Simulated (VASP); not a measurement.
# HfVF6 (P1) in VASP: single point with r2SCAN

Aim: the single point of HfVF6 with r2SCAN.

Program: VASP 6.6.1. These are calculated values, not measurements. Logs are shortened: lines on timing, memory, paths and dates and some standing lists are left out, and cuts for length are marked.

**1. The cell of the first run**

The typed cell holds 8 atoms: a = 6.001 Å, b = 5.729 Å, c = 5.665 Å, α = 56.46°, β = 58.38°, γ = 60.46°.

**2. Single point, r2SCAN**

File POSCAR:

```
HfVF6
1.0
   -0.0737880000      4.2964560000      4.1888080000
    4.1127120000      0.1289020000      3.9861180000
    4.0121660000      3.9932200000      0.2294480000
F V Hf
6 1 1
Direct
    0.2545840000      0.2467120000      0.7673600000
    0.7167310000      0.7651760000      0.2861620000
    0.7651840000      0.2353080000      0.2354980000
    0.2587930000      0.7329190000      0.7643280000
    0.2337720000      0.7679650000      0.2365760000
    0.7818990000      0.2337600000      0.7551400000
    0.4970450000      0.4837360000      0.4992170000
    0.9807310000      0.0209350000      0.0140050000
```

File INCAR.step1:

```
PREC = Accurate ; ENCUT = 520
ISMEAR = -5 ; SIGMA = 0.038
LREAL = False ; LASPH = True
NELM = 100 ; LMAXMIX = 4
NBANDS = 42 ; GGA = PE
ALGO = Normal ; EDIFF = 1E-4
LWAVE = True ; LCHARG = False
```

File INCAR.step2:

```
PREC = Accurate ; ENCUT = 520
EDIFF = 1E-6 ; ISMEAR = -1
SIGMA = 0.038 ; LREAL = False
LASPH = True ; NELM = 100
ALGO = Normal ; ISIF = 2
LWAVE = False ; LCHARG = False
LMAXMIX = 4 ; METAGGA = R2SCAN
LMIXTAU = True ; LORBIT = 11
NBANDS = 42 ; ISTART = 1
```

File KPOINTS:

```
Automatic mesh
0
Gamma
  4 4 4
  0.5 0.5 0
```

Potentials or basis: VASP PAW PBE potentials, release 64 (F, V_sv, Hf_pv).

The run is started by

```bash
$ cat potpaw_PBE.64/F/POTCAR potpaw_PBE.64/V_sv/POTCAR potpaw_PBE.64/Hf_pv/POTCAR > POTCAR
$ cp INCAR.step1 INCAR
$ mpirun -np 1 vasp_std > vasp.out
$ cp INCAR.step2 INCAR
$ mpirun -np 1 vasp_std > vasp.out
```

OUTCAR:

```text
PREC = Accurate
   ENCUT = 520
   EDIFF = 1E-6
   ISMEAR = -1
   LREAL = False
   LASPH = True
   NELM = 100
   ISIF = 2
   METAGGA = R2SCAN
   LORBIT = 11
   ISTART = 1

 ion  position               nearest neighbor table
   1  0.255  0.247  0.767-   7 1.90   8 2.00
   2  0.717  0.765  0.286-   7 2.02   8 2.07
   3  0.765  0.235  0.235-   8 1.79   7 2.10
   4  0.259  0.733  0.764-   7 2.11   8 2.21
   5  0.234  0.768  0.237-   8 1.95   7 2.15
   6  0.782  0.234  0.755-   8 1.87   7 2.23
   7  0.497  0.484  0.499-   1 1.90   2 2.02   3 2.10   4 2.11   5 2.15   6 2.23
   8  0.981  0.021  0.014-   3 1.79   6 1.87   5 1.95   1 2.00   2 2.07   4 2.21

  LATTYP: Found a triclinic cell.
 ALAT       =     5.6976752954
 B/A-ratio  =     1.0373879641
 C/A-ratio  =     0.9943225194
 COS(alpha) =     0.0032391450
 COS(beta)  =     0.4422096453
 COS(gamma) =     0.5692900280

  Lattice vectors:

 A1 = (  -4.0859540000,   0.3032360000,   3.9593600000)
 A2 = (  -4.1865000000,   4.1675540000,   0.2026900000)
 A3 = (  -4.0121660000,  -3.9932200000,  -0.2294480000)

Analysis of symmetry for initial positions (statically):
=====================================================================
 Subroutine PRICEL returns:
 Original cell was already a primitive cell.

 Routine SETGRP: Setting up the symmetry group for a
 triclinic supercell.

 Subroutine GETGRP returns: Found  1 space group operations
 (whereof  1 operations were pure point group operations)
 out of a pool of  2 trial point group operations.

The static configuration has the point symmetry C_1 .

Analysis of symmetry for dynamics (positions and initial velocities):
=====================================================================
 Subroutine PRICEL returns:
 Original cell was already a primitive cell.

 Routine SETGRP: Setting up the symmetry group for a
 triclinic supercell.

 Subroutine GETGRP returns: Found  1 space group operations
 (whereof  1 operations were pure point group operations)
 out of a pool of  2 trial point group operations.

The dynamic configuration has the point symmetry C_1 .

 Subroutine INISYM returns: Found  1 space group operations
 (whereof  1 operations are pure point group operations),
 and found     1 'primitive' translations

----------------------------------------------------------------------------------------

                                     Primitive cell

  volume of cell :     132.4573

  direct lattice vectors                    reciprocal lattice vectors
    -0.073788000  4.296456000  4.188808000    -0.119947072  0.113616307  0.120082344
     4.112712000  0.128902000  3.986118000     0.118838404 -0.127007864  0.132365233
     4.012166000  3.993220000  0.229448000     0.125219449  0.132280241 -0.133473901

  length of vectors
     6.000924203  5.728887539  5.665326854     0.204244301  0.218572914  0.225816861

  position of ions in fractional coordinates (direct lattice)
     0.254584000  0.246712000  0.767360000
     0.716731000  0.765176000  0.286162000
     0.765184000  0.235308000  0.235498000
     0.258793000  0.732919000  0.764328000
     0.233772000  0.767965000  0.236576000
     0.781899000  0.233760000  0.755140000
     0.497045000  0.483736000  0.499217000
     0.980731000  0.020935000  0.014005000

  ion indices of the primitive-cell ions
   primitive index   ion index
                 1           1
                 2           2
                 3           3
                 4           4
                 5           5
                 6           6
                 7           7
                 8           8

----------------------------------------------------------------------------------------

 KPOINTS: Automatic mesh

Automatic generation of k-mesh.
 Grid dimensions read from file:
 generate k-points for:    4    4    4

 Generating k-lattice:

  Cartesian coordinates                     Fractional coordinates (reciprocal lattice)
    -0.029986768  0.028404077  0.030020586     0.250000000 -0.000000000  0.000000000
     0.029709601 -0.031751966  0.033091308    -0.000000000  0.250000000 -0.000000000
     0.031304862  0.033070060 -0.033368475     0.000000000 -0.000000000  0.250000000

  Length of vectors
     0.051061075  0.054643228  0.056454215

  Shift w.r.t. Gamma in fractional coordinates (k-lattice)
     0.500000000  0.500000000  0.000000000

 Subroutine IBZKPT returns following result:
 ===========================================

 Found     32 irreducible k-points:

 Following reciprocal coordinates:
            Coordinates               Weight
  0.125000  0.125000  0.000000      2.000000
  0.375000  0.125000  0.000000      2.000000
 -0.375000  0.125000 -0.000000      2.000000
 -0.125000  0.125000 -0.000000      2.000000
  0.125000  0.375000 -0.000000      2.000000
  0.375000  0.375000  0.000000      2.000000
[... 16 lines left out ...]
 -0.375000 -0.125000  0.250000      2.000000
 -0.125000 -0.125000  0.250000      2.000000
 [... further k-points ...]
   k-points           NKPTS =     32   k-points in BZ     NKDIM =     32   number of bands    NBANDS=     42
   number of dos      NEDOS =    301   number of ions     NIONS =      8
   total plane-waves  NPLWV =  96768
   dimension x,y,z NGX =    48 NGY =   48 NGZ =   42
   dimension x,y,z NGXF=    96 NGYF=   96 NGZF=   84
   ions per type =               6   1   1
   NGX,Y,Z   is equivalent  to a cutoff of  13.30, 13.93, 12.32 a.u.
   NGXF,Y,Z  is equivalent  to a cutoff of  26.60, 27.86, 24.65 a.u.
 SYSTEM =  unknown system
   PREC   = accura    normal or accurate (medium, high low for compatibility)
   ISTART =      1    job   : 0-new  1-cont  2-samecut
   ICHARG =      0    charge: 1-file 2-atom 10-const
   ISPIN  =      1    spin polarized calculation?
   LNONCOLLINEAR =      F non collinear calculations
   LSORBIT =      F    spin-orbit coupling
   LASPH  =      T    aspherical Exc in radial PAW
   ENCUT  =  520.0 eV  38.22 Ry    6.18 a.u.  11.16 10.65 10.53*2*pi/ulx,y,z
   NELM   =    100;   NELMIN=  2; NELMDL=  0     # of ELM steps
   EDIFF  = 0.1E-05   stopping-criterion for ELM
   LREAL  =      F    real-space projection
   EDIFFG = 0.1E-04   stopping-criterion for IOM
   NSW    =      0    number of steps for IOM
   IBRION =     -1    ionic relax: 0-MD 1-quasi-New 2-CG
   NFREE  =      0    steps in history (QN), initial steepest desc. (CG)
   ISIF   =      2    stress and relaxation
   ISYM   =      2    0-nonsym 1-usesym 2-fastsym
   POTIM  = 0.5000    time-step for ionic-motion
   TEBEG  =    0.0;   TEEND  =   0.0 temperature during run
   PSTRESS=    0.0 pullay stress
   NELECT =      65.0000    total number of electrons
   NUPDOWN=      -1.0000    fix difference up-down
   EMIN   =  10.00;   EMAX   =-10.00  energy-range for DOS
   EFERMI =   0.00;   METHOD = LEGACY
   ISMEAR =    -1;   SIGMA  =   0.04  broadening in eV -4-tet -1-fermi 0-gaus
   EFERMI_NEDOS =   21; number of points for ismear=-14 and -15
   IALGO  =     38    algorithm
   IMIX   =      4    mixing-type and parameters
     AMIX     =   0.40;   BMIX     =  1.00
     AMIX_MAG =   1.60;   BMIX_MAG =  1.00
  volume/ion in A,a.u.               =      16.56       111.73
  Fermi-wavevector in a.u.,A,eV,Ry     =   1.291281  2.440166 22.686428  1.667405
  Thomas-Fermi vector in A             =   2.423060
   LORBIT       =     11    0 simple, 1 ext, 2 COOP (PROOUT), +10 PAW based schemes
   METAGGA = R2SCAN    functional components
   LHFCALC =     F    Hartree Fock is set to
   AEXX    =    0.0000 exact exchange contribution
   IVDW    =     0    specifies the selected vdW correction
   LEPSILON=     F    determine dielectric tensor
   LRPA    =     F    only Hartree local field effects (RPA)
 non-spin polarized calculation
  energy-cutoff  :      520.00
  volume of cell :      132.46
 maximum number of plane-waves:      3593
 NGX is ok and might be reduce to    48
   NGX = 23   NGY = 21   NGZ = 21

 number of electron      65.0000001 magnetization

 Free energy of the ion-electron system (eV)
  ---------------------------------------------------
  ext. energy  EPLUGINS =         0.00000000
  ---------------------------------------------------
  free energy    TOTEN  =      -103.57930380 eV

  energy without entropy =     -103.50602074  energy(sigma->0) =     -103.54266227

 E-fermi :   2.9026     XC(G=0):  -8.7250

 val. band max:        2.8982878990   @ k =   0.1250   0.1250   0.5000
 cond. band min:       2.9026511254   @ k =  -0.3750   0.3750   0.5000
 fundamental gap:      0.0043632264
 Fermi energy:         2.9026035041

 k-point     1 :       0.1250    0.1250    0.0000
  band No.  band energies     occupation
      1     -64.6414      2.00000
      2     -37.9339      2.00000
      3     -37.4189      2.00000
      4     -37.0757      2.00000
      5     -32.8471      2.00000
      6     -32.5404      2.00000
[... 34 lines left out ...]
     41       8.3966      0.00000
     42       9.2512      0.00000

 k-point     2 :       0.3750    0.1250    0.0000
  band No.  band energies     occupation
      1     -64.6414      2.00000
      2     -37.9337      2.00000
      3     -37.4188      2.00000
      4     -37.0756      2.00000
      5     -32.8482      2.00000
      6     -32.5420      2.00000
[... 979 lines left out ...]
     41       7.3202      0.00000
     42       7.7454      0.00000

 k-point    24 :      -0.1250   -0.1250    0.2500
  band No.  band energies     occupation
      1     -64.6414      2.00000
      2     -37.9337      2.00000
      3     -37.4188      2.00000
      4     -37.0756      2.00000
      5     -32.8485      2.00000
      6     -32.5417      2.00000
[... 34 lines left out ...]
     41       7.9118      0.00000
     42       8.6254      0.00000

 [... further k-points ...]

------------------------ aborting loop because EDIFF is reached ----------------------------------------

  FORCE on cell =-STRESS in cart. coord.  units (eV):
  Direction    XX          YY          ZZ          XY          YZ          ZX
  --------------------------------------------------------------------------------------
  -------------------------------------------------------------------------------------
  Total        4.5070158      4.0590008      0.9429963      0.6738034     -1.4462657     -0.3369499
  in kB       54.5159570     49.0968576     11.4062940      8.1501910    -17.4937391     -4.0756779
  external PRESSURE =      38.3397029 kB  Pullay stress =       0.0000000 kB

 VOLUME and BASIS-vectors are now :
 -----------------------------------------------------------------------------
  energy-cutoff  :      520.00
  volume of cell :      132.46
      direct lattice vectors                 reciprocal lattice vectors
    -0.073788000  4.296456000  4.188808000    -0.119947072  0.113616307  0.120082344
     4.112712000  0.128902000  3.986118000     0.118838404 -0.127007864  0.132365233
     4.012166000  3.993220000  0.229448000     0.125219449  0.132280241 -0.133473901

 POSITION                                       TOTAL-FORCE (eV/Angst)
 -----------------------------------------------------------------------------------
      4.07465      4.18985      2.22590        -0.139909     -0.357716     -0.491916
      4.24219      4.32074      6.11799        -0.509317      0.086621      0.501219
      1.85615      4.25831      4.19721         5.586809      0.026114      0.083122
      6.06180      4.25850      4.18091         0.700839     -0.398798     -0.224756
      4.09035      2.04808      4.09471         0.070667      1.840083     -0.356703
      3.93344      6.40497      4.38029        -0.407721     -3.244507     -0.065028
      3.95573      4.19137      4.12480         1.266057      0.080734      1.546900
      0.06992      4.27229      4.19476        -6.567425      1.967470     -0.992838
 -----------------------------------------------------------------------------------
    total drift:                                0.001351     -0.005487      0.002058

  FREE ENERGIE OF THE ION-ELECTRON SYSTEM (eV)
  ---------------------------------------------------
  free  energy   TOTEN  =      -103.5793037987 eV

  energy  without entropy=     -103.5060207415  energy(sigma->0) =     -103.54266227

 total charge

# of ion       s       p       d       tot
------------------------------------------
    1        1.742   4.436   0.000   6.178
    2        1.738   4.412   0.000   6.150
    3        1.750   4.457   0.000   6.206
    4        1.735   4.386   0.000   6.121
    5        1.741   4.419   0.000   6.160
    6        1.745   4.428   0.000   6.173
    7        2.117   6.106   3.031  11.254
    8        0.335   6.772   1.625   8.733
--------------------------------------------------
tot         12.902  39.418   4.656  56.976
```

Run time: 52 min. Hardware: 1 thread of AMD EPYC 7R43 (Zen 3), shared host; peak memory 0.38 GiB.

What came out:

- Free energy: -103.5793 eV
- Pressure: 3.8 GPa
- Largest force: 6.927 eV/Å
- Band gap on the k mesh: zero (an odd number of electrons rules out a gap without spin polarisation)
- Valence electrons inside the program's atomic spheres: F 6.18, 6.15, 6.21, 6.12, 6.16, 6.17; V 11.25; Hf 8.73

Forces in eV/Å, atoms in the order of the input:
```
F   -0.140 -0.358 -0.492
F   -0.509  0.087  0.501
F    5.587  0.026  0.083
F    0.701 -0.399 -0.225
F    0.071  1.840 -0.357
F   -0.408 -3.245 -0.065
V    1.266  0.081  1.547
Hf  -6.567  1.967 -0.993
```

Stress tensor (GPa, compression positive):
```
 5.45  0.82 -0.41
 0.82  4.91 -1.75
-0.41 -1.75  1.14
```

Caveat: the cell stands under pressure; the PAW data sets were made with another functional, which shifts forces and pressure a little; spin-orbit coupling is left out, which moves the levels of the heavy elements; an odd number of electrons without spin polarisation forces a metal; a magnetic or distorted state may lie lower; the run has no spin polarisation; semilocal functionals often make such compounds metallic where correlation or magnetic order opens a gap, which also shifts bond lengths. With open d or f shells a metallic result of r2SCAN can be an artefact of self-interaction; +U or a hybrid may open a gap.
